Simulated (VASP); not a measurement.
V3Si (A15) relaxed at rising pressure, in one space group throughout; other phases were not tried. The pressures are those reached. Calculation: LDA (Ceperley-Alder, Perdew-Zunger), VASP's LDA PAW potentials (set 64) (plane waves; VASP 6.6.1).

```csv
P (GPa),V (Å³/atom),k-mesh
0.00,12.246,7×7×7
4.90,11.988,7×7×7
9.90,11.750,7×7×7
20.06,11.332,7×7×7
30.06,10.978,7×7×7
```

Problem. Fit an equation of state and predict the volume at 44.88 GPa.

Solution. Least squares on the third-order Birch-Murnaghan form, P = (3B0/2)(y⁷ − y⁵)[1 + (3/4)(B′ − 4)(y² − 1)] with y = (V0/V)^(1/3), gives V0 = 12.245 Å³/atom, B0 = 221 GPa and B′ = 4.0, and so 10.537 Å³/atom. The run gave 10.536 Å³/atom, -0.0 % from the fit.

Pressures at which the relaxation failed are left out.

The compound is V3Si in the A15 structure. The run is not spin-polarised, so no magnetic state was tried.
